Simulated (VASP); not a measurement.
# TaAlO3 (P-1) in VASP: band structure with PBE

Aim: the band structure of TaAlO3 with PBE.

Everything below comes from runs of VASP 6.6.1. Logs are shortened: lines on timing, memory, paths and dates and some standing lists are left out, and cuts for length are marked.

## Step 1: The structure

The typed cell holds 10 atoms: a = 4.798 Å, b = 4.963 Å, c = 5.557 Å, α = 67.38°, β = 67.12°, γ = 61.40°.

The cell was built by a generator and needn't be a form met in nature.

## Step 2: Band structure, PBE

File POSCAR:

```
TaAlO3
1.0
    4.7977410000      0.0000000000      0.0000000000
    2.3758830000      4.3569920000      0.0000000000
    2.1606460000      1.2564160000      4.9629210000
Ta Al O
2 2 6
Direct
    0.3245910000      0.8745060000      0.4681390000
    0.6754090000      0.1254940000      0.5318610000
    0.1494670000      0.6574840000      0.0423860000
    0.8505330000      0.3425160000      0.9576140000
    0.7698350000      0.9580480000      0.2008680000
    0.0602820000      0.2916370000      0.2214980000
    0.4415750000      0.5575780000      0.2368440000
    0.2301650000      0.0419520000      0.7991320000
    0.9397180000      0.7083630000      0.7785020000
    0.5584250000      0.4424220000      0.7631560000
```

File INCAR.step1:

```
SYSTEM = TaAlO3
PREC = Accurate
ENCUT = 520
EDIFF = 1E-7
ISMEAR = 0
SIGMA = 0.1
LREAL = .False.
LASPH = .True.
NELM = 100
ALGO = Fast
ISIF = 2
LWAVE = .False.
LCHARG = .True.
LMAXMIX = 4
GGA = PE
NBANDS = 43
KPAR = 4
```

File KPOINTS.step1:

```
regular mesh
0
Gamma
  8 8 6
  0 0 0
```

File INCAR.step2:

```
SYSTEM = TaAlO3
PREC = Accurate
ENCUT = 520
EDIFF = 1E-7
ISMEAR = 0
SIGMA = 0.05
LREAL = .False.
LASPH = .True.
NELM = 100
ALGO = Fast
ISIF = 2
LWAVE = .False.
LCHARG = .False.
LMAXMIX = 4
GGA = PE
NBANDS = 43
KPAR = 4
ICHARG = 11
```

File KPOINTS.step2:

```
path XGY,LGZ,NGM,RG
10
line-mode
reciprocal
 0.0000000000  0.0000000000 -0.5000000000  X
 0.0000000000  0.0000000000  0.0000000000  G

 0.0000000000  0.0000000000  0.0000000000  G
 0.0000000000 -0.5000000000  0.0000000000  Y

 0.0000000000 -0.5000000000 -0.5000000000  L
 0.0000000000  0.0000000000  0.0000000000  G

 0.0000000000  0.0000000000  0.0000000000  G
-0.5000000000  0.0000000000  0.0000000000  Z

-0.5000000000  0.0000000000 -0.5000000000  N
 0.0000000000  0.0000000000  0.0000000000  G

 0.0000000000  0.0000000000  0.0000000000  G
-0.5000000000 -0.5000000000  0.0000000000  M

-0.5000000000 -0.5000000000 -0.5000000000  R
 0.0000000000  0.0000000000  0.0000000000  G
```

Potentials or basis: VASP PAW PBE potentials, release 64 (Ta_pv, Al, O).

Started as:

```
> cat potpaw_PBE.64/Ta_pv/POTCAR potpaw_PBE.64/Al/POTCAR potpaw_PBE.64/O/POTCAR > POTCAR
> cp INCAR.step1 INCAR
> cp KPOINTS.step1 KPOINTS
> mpirun -np 4 vasp_std > vasp.out
> cp INCAR.step2 INCAR
> cp KPOINTS.step2 KPOINTS
> mpirun -np 4 vasp_std > vasp.out
```

OUTCAR:

```text
SYSTEM = TaAlO3
   PREC = Accurate
   ENCUT = 520
   EDIFF = 1E-7
   ISMEAR = 0
   LREAL = .False.
   LASPH = .True.
   NELM = 100
   ISIF = 2
   GGA = PE
   ICHARG = 11

 ion  position               nearest neighbor table
   1  0.325  0.875  0.468-   6 2.10   8 2.11   7 2.14   5 2.20   9 2.23  10 2.23   2 2.67   2 2.71
                             3 2.86   2 3.20   3 3.44
   2  0.675  0.125  0.532-   9 2.10   5 2.11  10 2.14   8 2.20   6 2.23   7 2.23   1 2.67   1 2.71
                             4 2.86   1 3.20   4 3.44
   3  0.149  0.657  0.042-   7 1.86   5 1.87   6 1.87   9 1.96   8 1.98  10 2.07   4 2.82   1 2.86
                             4 2.88   4 2.91   1 3.44
   4  0.851  0.343  0.958-  10 1.86   8 1.87   9 1.87   6 1.96   5 1.98   7 2.07   3 2.82   2 2.86
                             3 2.88   3 2.91   2 3.44
   5  0.770  0.958  0.201-   3 1.87   4 1.98   2 2.11   1 2.20
   6  0.060  0.292  0.221-   3 1.87   4 1.96   1 2.10   2 2.23
   7  0.442  0.558  0.237-   3 1.86   4 2.07   1 2.14   2 2.23
   8  0.230  0.042  0.799-   4 1.87   3 1.98   1 2.11   2 2.20
   9  0.940  0.708  0.779-   4 1.87   3 1.96   2 2.10   1 2.23
  10  0.558  0.442  0.763-   4 1.86   3 2.07   2 2.14   1 2.23

  Warning from LATTYP: Got some problem with cell dimensions!
  Tried to take original basis but could not verify dimensions!
  LATTYP: Found a triclinic cell.
 ALAT       =     4.9626806584
 B/A-ratio  =     1.0044681395
 C/A-ratio  =     1.1197089182
 COS(alpha) =     0.0087155194
 COS(beta)  =     0.3846633721
 COS(gamma) =     0.5347723690

  Lattice vectors:

 A1 = (   2.3758830000,   4.3569920000,   0.0000000000)
 A2 = (  -2.4218580000,   4.3569920000,   0.0000000000)
 A3 = (   2.1606460000,   1.2564160000,   4.9629210000)

Analysis of symmetry for initial positions (statically):
=====================================================================
 Subroutine PRICEL returns:
 Original cell was already a primitive cell.

 Routine SETGRP: Setting up the symmetry group for a
 triclinic supercell.

 Subroutine GETGRP returns: Found  2 space group operations
 (whereof  2 operations were pure point group operations)
 out of a pool of  2 trial point group operations.

The static configuration has the point symmetry S_2 .

Analysis of symmetry for dynamics (positions and initial velocities):
=====================================================================
[... 125 lines left out ...]
   POTIM  = 0.5000    time-step for ionic-motion
   TEBEG  =    0.0;   TEEND  =   0.0 temperature during run
   PSTRESS=    0.0 pullay stress
   NELECT =      64.0000    total number of electrons
   NUPDOWN=      -1.0000    fix difference up-down
   EMIN   =  10.00;   EMAX   =-10.00  energy-range for DOS
   EFERMI =   0.00;   METHOD = LEGACY
   ISMEAR =     0;   SIGMA  =   0.05  broadening in eV -4-tet -1-fermi 0-gaus
   EFERMI_NEDOS =   21; number of points for ismear=-14 and -15
   IALGO  =     68    algorithm
   IMIX   =      4    mixing-type and parameters
     AMIX     =   0.40;   BMIX     =  1.00
     AMIX_MAG =   1.60;   BMIX_MAG =  1.00
  volume/ion in A,a.u.               =      10.37        70.01
  Fermi-wavevector in a.u.,A,eV,Ry     =   1.393631  2.633581 26.425341  1.942208
  Thomas-Fermi vector in A             =   2.517259
   LORBIT       =      0    0 simple, 1 ext, 2 COOP (PROOUT), +10 PAW based schemes
   GGA     = PE    functional components
   LHFCALC =     F    Hartree Fock is set to
   AEXX    =    0.0000 exact exchange contribution
   IVDW    =     0    specifies the selected vdW correction
   LEPSILON=     F    determine dielectric tensor
   LRPA    =     F    only Hartree local field effects (RPA)
 non-spin polarized calculation
 RMM-DIIS sequential band-by-band and
 Gauss-broadening in eV      SIGMA  =   0.05
  energy-cutoff  :      520.00
  volume of cell :      103.74
 maximum number of plane-waves:      2812
 NGX is ok and might be reduce to    36

 number of electron      64.0000016 magnetization

 Free energy of the ion-electron system (eV)
  ---------------------------------------------------
  ext. energy  EPLUGINS =         0.00000000
  ---------------------------------------------------
  free energy    TOTEN  =       -84.67565579 eV

  energy without entropy =      -84.66902737  energy(sigma->0) =      -84.67234158

 E-fermi :   8.0030     XC(G=0): -11.6912

 val. band max:        8.0029595730   @ k =   0.0000  -0.0556  -0.0556
 cond. band min:       8.0075688587   @ k =   0.0000  -0.1667  -0.1667
 fundamental gap:      0.0046092857
 Fermi energy:         8.0029980039

 k-point     1 :       0.0000    0.0000   -0.5000
  band No.  band energies     occupation
      1     -28.2271      2.00000
      2     -28.2088      2.00000
      3     -28.1767      2.00000
      4     -27.9215      2.00000
      5     -27.9026      2.00000
      6     -27.1120      2.00000
[... 1093 lines left out ...]
     42      14.6578      0.00000
     43      14.7331      0.00000

 [... further k-points ...]

------------------------ aborting loop because EDIFF is reached ----------------------------------------

  FORCE on cell =-STRESS in cart. coord.  units (eV):
  Direction    XX          YY          ZZ          XY          YZ          ZX
  --------------------------------------------------------------------------------------
  -------------------------------------------------------------------------------------
  Total        2.8095225      2.1389983      4.7632038     -0.7869254     -0.6307494     -0.0610599
  in kB       43.3892534     33.0339187     73.5612026    -12.1529920     -9.7410667     -0.9429867
  external PRESSURE =      49.9947915 kB  Pullay stress =       0.0000000 kB

 VOLUME and BASIS-vectors are now :
 -----------------------------------------------------------------------------
  energy-cutoff  :      520.00
  volume of cell :      103.74
      direct lattice vectors                 reciprocal lattice vectors
     4.797741000  0.000000000  0.000000000     0.208431426 -0.113658387 -0.061968408
     2.375883000  4.356992000  0.000000000     0.000000000  0.229516143 -0.058104442
     2.160646000  1.256416000  4.962921000     0.000000000  0.000000000  0.201494241

 POSITION                                       TOTAL-FORCE (eV/Angst)
 -----------------------------------------------------------------------------------
      4.64651      4.39839      2.32334         0.154037     -0.829754     -0.086315
      4.68776      1.21502      2.63958        -0.154037      0.829754      0.086315
      2.37079      2.91791      0.21036         0.134778      0.010060      0.006478
      6.96348      2.69550      4.75256        -0.134778     -0.010060     -0.006478
      6.40368      4.42658      0.99689        -0.064040      0.265935     -0.161046
      1.46069      1.54895      1.09928        -0.278728     -0.367372     -0.084430
      3.95504      2.72694      1.17544         0.183716      0.204280     -0.156889
      2.93059      1.18683      3.96603         0.064040     -0.265935      0.161046
      7.87358      4.06445      3.86364         0.278728      0.367372      0.084430
      5.37923      2.88647      3.78748        -0.183716     -0.204280      0.156889
 -----------------------------------------------------------------------------------
    total drift:                               -0.000000     -0.000000     -0.000000

  FREE ENERGIE OF THE ION-ELECTRON SYSTEM (eV)
  ---------------------------------------------------
  free  energy   TOTEN  =       -84.6756557875 eV

  energy  without entropy=      -84.6690273670  energy(sigma->0) =      -84.67234158
```

Wall time 2.7 min (4 MPI ranks of Intel Xeon 6975P-C (Granite Rapids), shared host); peak memory 0.73 GiB.

Results:

```yaml
Band_gap_along_the_path: none (metal or under the smearing width)
```

Levels at the corners of the path, in eV from the Fermi level:
```
point  band 30  band 31  band 32  band 33  band 34  band 35
    X    -4.15    -0.23     0.34     0.64     1.52     1.71
    Γ    -3.93    -0.87     0.30     0.57     1.31     1.40
    Γ    -3.93    -0.87     0.30     0.57     1.31     1.40
    Y    -4.15    -0.87    -0.53     0.00     1.68     2.54
    L    -4.37    -0.80    -0.50     0.00     1.70     2.61
    Γ    -3.93    -0.87     0.30     0.57     1.31     1.40
    Γ    -3.93    -0.87     0.30     0.57     1.31     1.40
    Z    -4.21    -1.53    -0.78     0.37     1.66     3.13
    N    -4.27    -1.40    -1.16     0.86     1.45     3.19
    Γ    -3.93    -0.87     0.30     0.57     1.31     1.40
    Γ    -3.93    -0.87     0.30     0.57     1.31     1.40
    M    -4.31    -1.35    -1.04     0.60     1.72     3.05
    R    -4.12    -1.54    -1.17     0.70     1.55     2.86
    Γ    -3.93    -0.87     0.30     0.57     1.31     1.40
```

Caveat: the log is that of the step along the path at fixed density, whose energy, stress, charges and moments have no meaning; spin-orbit coupling is left out, which moves the levels of the heavy elements.
